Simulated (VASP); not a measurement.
# TlAgBr3 (P4/mbm) in VASP: single point with PBE

Aim: the single point of TlAgBr3 with PBE.

Everything below comes from runs of VASP 6.6.1. Logs are shortened: lines on timing, memory, paths and dates and some standing lists are left out, and cuts for length are marked.

## Step 1: The cell of the first run

The structure is tetragonal, space group P4/mbm (No. 127). Conventional cell: a = 7.596 Å, b = 7.596 Å, c = 5.399 Å, α = 90.00°, β = 90.00°, γ = 90.00°. Within 4.7 Å of Tl (site symmetry mmm) lie 12 Br at 3.47 to 4.19 Å and 8 Ag at 4.66 Å. Ag (site symmetry 4/m) has 6 Br at 2.70 to 2.73 Å within 3.6 Å. Within 3.6 Å of Br (site symmetry m2m) lie 2 Ag at 2.73 Å and 2 Tl at 3.47 Å. Br (site symmetry 4/m) has 2 Ag at 2.70 Å within 3.6 Å.

## Step 2: Single point, PBE, collinear spin

Input file INCAR:

```
SYSTEM = TlAgBr3
ALGO     = Normal         ! electronic algorithm
EDIFF    = 1E-6           ! SCF threshold, eV
ENCUT    = 500            ! plane-wave cutoff, eV
GGA      = PE             ! functional
GGA_COMPAT= .FALSE.      
ISIF     = 2              ! what is computed and relaxed
ISMEAR   = 0              ! smearing method
ISPIN    = 2              ! spin polarisation
LASPH    = .TRUE.         ! aspherical terms in the spheres
LCHARG   = .FALSE.        ! write CHGCAR
LMAXMIX  = 4              ! l up to which the mixer works
LORBIT   = 11             ! projections on sites
LREAL    = .FALSE.        ! projectors in reciprocal space
LWAVE    = .FALSE.        ! write WAVECAR
MAGMOM   = 0 0 1 1 0 0 0 0 0 0 ! initial moments
NBANDS   = 60             ! bands
NELM     = 200            ! most SCF steps
PREC     = Accurate       ! precision mode
SIGMA    = 0.1            ! smearing width, eV
```

Input file KPOINTS:

```
k-points
0
G
  2 2 4
  0 0 0
```

Input file POSCAR:

```
TlAgBr3
1.0
    7.5964273235      0.0000000000      0.0000000000
    0.0000000000      7.5964273235      0.0000000000
    0.0000000000      0.0000000000      5.3991986615
Tl Ag Br
2 2 6
Direct
    0.5000000000      0.0000000000      0.0000000000
    0.0000000000      0.5000000000      0.0000000000
    0.0000000000      0.0000000000      0.5000000000
    0.5000000000      0.5000000000      0.5000000000
    0.2976974055      0.2023025945      0.5000000000
    0.2023025945      0.7023025945      0.5000000000
    0.0000000000      0.0000000000      0.0000000000
    0.7023025945      0.7976974055      0.5000000000
    0.7976974055      0.2976974055      0.5000000000
    0.5000000000      0.5000000000      0.0000000000
```

Potentials or basis: VASP PAW PBE potentials, release 64 (Tl_d, Ag, Br).

On the command line:

```bash
$ cat potpaw_PBE.64/Tl_d/POTCAR potpaw_PBE.64/Ag/POTCAR potpaw_PBE.64/Br/POTCAR > POTCAR
$ mpirun -np 1 vasp_std > vasp.out
```

OUTCAR:

```text
SYSTEM = TlAgBr3
   EDIFF = 1E-6
   ENCUT = 500
   GGA = PE
   ISIF = 2
   ISMEAR = 0
   ISPIN = 2
   LASPH = .TRUE.
   LORBIT = 11
   LREAL = .FALSE.
   NELM = 200
   PREC = Accurate

 ion  position               nearest neighbor table
   1  0.500  0.000  0.000-   5 3.47   8 3.47   5 3.47   8 3.47
   2  0.000  0.500  0.000-   6 3.47   9 3.47   6 3.47   9 3.47
   3  0.000  0.000  0.500-   7 2.70   7 2.70   5 2.73   8 2.73   9 2.73   6 2.73
   4  0.500  0.500  0.500-  10 2.70  10 2.70   8 2.73   9 2.73   5 2.73   6 2.73
   5  0.298  0.202  0.500-   3 2.73   4 2.73   1 3.47   1 3.47
   6  0.202  0.702  0.500-   3 2.73   4 2.73   2 3.47   2 3.47
   7  0.000  0.000  0.000-   3 2.70   3 2.70
   8  0.702  0.798  0.500-   3 2.73   4 2.73   1 3.47   1 3.47
   9  0.798  0.298  0.500-   3 2.73   4 2.73   2 3.47   2 3.47
  10  0.500  0.500  0.000-   4 2.70   4 2.70

  LATTYP: Found a simple tetragonal cell.
 ALAT       =     7.5964273235
 C/A-ratio  =     0.7107549946

  Lattice vectors:

 A1 = (   7.5964273235,   0.0000000000,   0.0000000000)
 A2 = (   0.0000000000,   7.5964273235,   0.0000000000)
 A3 = (   0.0000000000,   0.0000000000,   5.3991986615)

Analysis of symmetry for initial positions (statically):
=====================================================================
 Subroutine PRICEL returns:
 Original cell was already a primitive cell.

 Routine SETGRP: Setting up the symmetry group for a
 simple tetragonal supercell.

 Subroutine GETGRP returns: Found 16 space group operations
 (whereof  8 operations were pure point group operations)
 out of a pool of 16 trial point group operations.

The static configuration has the point symmetry C_4h.
 The point group associated with its full space group is D_4h.

Analysis of symmetry for dynamics (positions and initial velocities):
=====================================================================
 Subroutine PRICEL returns:
 Original cell was already a primitive cell.

 Routine SETGRP: Setting up the symmetry group for a
 simple tetragonal supercell.

 Subroutine GETGRP returns: Found 16 space group operations
 (whereof  8 operations were pure point group operations)
 out of a pool of 16 trial point group operations.

The dynamic configuration has the point symmetry C_4h.
 The point group associated with its full space group is D_4h.

Analysis of structural, dynamic, and magnetic symmetry:
[... 161 lines left out ...]
  energy without entropy =      -24.68745365  energy(sigma->0) =      -24.69663088

 E-fermi :   1.1908     XC(G=0):  -8.6020

 val. band max:        1.0959883086   @ k =   0.0000   0.0000   0.2500
 cond. band min:       1.3659230500   @ k =   0.5000   0.5000   0.2500
 fundamental gap:      0.2699347414
 Fermi energy:         1.1908162347

 spin component 1

 k-point     1 :       0.0000    0.0000    0.0000
  band No.  band energies     occupation
      1     -12.7279      1.00000
      2     -12.3792      1.00000
      3     -12.2536      1.00000
      4     -12.2536      1.00000
      5     -12.1807      1.00000
      6     -12.1793      1.00000
[... 529 lines left out ...]
     56       8.5427      0.00000
     57       8.5750      0.00000
 Fermi energy:         1.1908162347

 spin component 2

 k-point     1 :       0.0000    0.0000    0.0000
  band No.  band energies     occupation
      1     -12.7279      1.00000
      2     -12.3792      1.00000
      3     -12.2536      1.00000
      4     -12.2536      1.00000
      5     -12.1807      1.00000
      6     -12.1793      1.00000
[... 529 lines left out ...]
     56       8.5427      0.00000
     57       8.5750      0.00000
 [bands above 57 left out]

------------------------ aborting loop because EDIFF is reached ----------------------------------------

  FORCE on cell =-STRESS in cart. coord.  units (eV):
  Direction    XX          YY          ZZ          XY          YZ          ZX
  --------------------------------------------------------------------------------------
  -------------------------------------------------------------------------------------
  Total       -0.2977824     -0.2977824      0.4967518      0.0000000      0.0000000     -0.0000000
  in kB       -1.5313044     -1.5313044      2.5544768      0.0000000      0.0000000     -0.0000000
  external PRESSURE =      -0.1693773 kB  Pullay stress =       0.0000000 kB

 VOLUME and BASIS-vectors are now :
 -----------------------------------------------------------------------------
  energy-cutoff  :      500.00
  volume of cell :      311.56
      direct lattice vectors                 reciprocal lattice vectors
     7.596427324  0.000000000  0.000000000     0.131640830  0.000000000  0.000000000
     0.000000000  7.596427324  0.000000000     0.000000000  0.131640830  0.000000000
     0.000000000  0.000000000  5.399198661     0.000000000  0.000000000  0.185212670

 POSITION                                       TOTAL-FORCE (eV/Angst)
 -----------------------------------------------------------------------------------
      3.79821      0.00000      0.00000         0.000000     -0.000000     -0.000000
      0.00000      3.79821      0.00000         0.000000     -0.000000     -0.000000
      0.00000      0.00000      2.69960         0.000000     -0.000000     -0.000000
      3.79821      3.79821      2.69960         0.000000     -0.000000     -0.000000
      2.26144      1.53678      2.69960         0.000761     -0.000761      0.000000
      1.53678      5.33499      2.69960        -0.000761     -0.000761     -0.000000
      0.00000      0.00000      0.00000         0.000000     -0.000000     -0.000000
      5.33499      6.05965      2.69960        -0.000761      0.000761     -0.000000
      6.05965      2.26144      2.69960         0.000761      0.000761     -0.000000
      3.79821      3.79821      0.00000         0.000000     -0.000000     -0.000000
 -----------------------------------------------------------------------------------
    total drift:                                0.000000      0.000000      0.000000

  FREE ENERGIE OF THE ION-ELECTRON SYSTEM (eV)
  ---------------------------------------------------
  free  energy   TOTEN  =       -24.7058080987 eV

  energy  without entropy=      -24.6874536516  energy(sigma->0) =      -24.69663088

 total charge

# of ion       s       p       d       tot
------------------------------------------
    1        1.319   0.086   9.668  11.072
    2        1.319   0.086   9.668  11.072
    3        0.295   0.242   9.149   9.686
    4        0.295   0.242   9.149   9.686
    5        1.617   3.192   0.015   4.824
    6        1.617   3.192   0.015   4.824
    7        1.617   3.193   0.015   4.825
    8        1.617   3.192   0.015   4.824
    9        1.617   3.192   0.015   4.824
   10        1.617   3.193   0.015   4.825
--------------------------------------------------
tot         12.930  19.809  37.723  70.462

 magnetization (x)

# of ion       s       p       d       tot
------------------------------------------
    1        0.000  -0.000   0.000   0.000
    2        0.000  -0.000   0.000   0.000
    3       -0.000  -0.000  -0.000  -0.000
    4       -0.000  -0.000  -0.000  -0.000
    5       -0.000  -0.000  -0.000  -0.000
    6       -0.000  -0.000  -0.000  -0.000
    7       -0.000   0.000   0.000   0.000
    8       -0.000  -0.000  -0.000  -0.000
    9       -0.000  -0.000  -0.000  -0.000
   10       -0.000   0.000   0.000   0.000
--------------------------------------------------
tot          0.000  -0.000   0.000   0.000
```

Run time: 12 min. Hardware: 1 thread of Intel Xeon 8259CL, shared host; peak memory 0.57 GiB.

What came out:

* Free energy: -24.7058 eV
* Pressure: 0.0 GPa
* Band gap on the k mesh: zero (filled and empty bands overlap)
* Net moment: 0.00 μB per cell
* Valence electrons inside the program's atomic spheres: Tl 11.07; Ag 9.69; Br 4.82, 4.83 (each value once)

Caveat: the k points lie up to 0.41 Å⁻¹ apart, too coarse for converged energies and pressures of a metal; spin-orbit coupling is left out, which moves the levels of the heavy elements.

The gap in the log of VASP goes by the Fermi energy; the results here count the filled bands.